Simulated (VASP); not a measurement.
Given:

```xyz
2
Lattice="3.6440 0.0000 0.0000 -1.8220 3.1558 0.0000 0.0000 0.0000 5.8760" Properties=species:S:1:pos:R:3 pbc="T T T"
Sm     0.0000     2.1039     1.4690
Sm     1.8220     1.0519     4.4070
```
Starting moments (μB, in the order of the record's atoms Sm Sm): 5.0 5.0.

These are PBEsol GGA, VASP's PBE PAW potentials (set 64) (plane waves; VASP) values and carry that method's errors. Numerical set-up: 300 eV cut-off, 7×7×4 Γ-centred mesh, Gaussian smearing of 0.050 eV, potentials Sm.

At this cut-off the stress carries a Pulay error, which pulls relaxed volumes low.

Task: The ions, cell shape and volume are relaxed. Which structure does the run end with?

Result: 
```xyz
2
Lattice="3.6285 0.0000 0.0000 -1.8142 3.1423 0.0000 0.0000 0.0000 5.8588" Properties=species:S:1:pos:R:3 pbc="T T T"
Sm     0.0000     2.0949     1.4647
Sm     1.8142     1.0474     4.3941
```
Space group P6_3/mmc (194), at a tolerance of 0.03 Å. The cell ends with 13.35 μB, on the sites 5.77 5.77 μB.

Task: How do energy and volume change from the first to the last step?

Result: The energy (σ→0) changes by -0.5 meV/atom and the volume by -1.1 %, in 10 ionic steps.

| step | E(σ→0) (eV) | max force (eV/Å) | pressure (GPa) | volume (Å³) |
|---|---|---|---|---|
| 1 | -19.1160 | 0.000 | -0.51 | 67.57 |
| 2 | -19.1169 | 0.000 | 0.22 | 66.53 |
| 3 | -19.1170 | 0.000 | 0.09 | 66.82 |
| 4 | -19.1168 | 0.000 | -0.13 | 66.93 |
| 5 | -19.1169 | 0.000 | 0.01 | 66.87 |
| 6 | -19.1169 | 0.000 | -0.15 | 66.88 |
| 7 | -19.1169 | 0.000 | 0.06 | 66.80 |
| 8 | -19.1170 | 0.000 | -0.03 | 66.81 |
| 9 | -19.1170 | 0.000 | -0.04 | 66.81 |
| 10 | -19.1170 | 0.000 | -0.04 | 66.80 |

The structure comes from a measured Sm entry of the Crystallography Open Database, whose conditions weren't checked. It is hcp, not samarium's stable phase at ambient conditions, which is the rhombohedral Sm type. This run relaxes it with ferromagnetic order only, and with the 4f electrons in the valence, without a Hubbard U or spin–orbit coupling. A plain GGA describes such localised 4f shells poorly, so the moments and the volume are no guide to real samarium. Symmetry was kept, so distortions that lower it aren't found. The run is one of a series of settings (EDIFFG = -0.01, IBRION = 2, ISIF = 3, NSW = 50 against the base run), some of them coarse on purpose. VASP warned that the highest band is occupied, so more bands are needed.
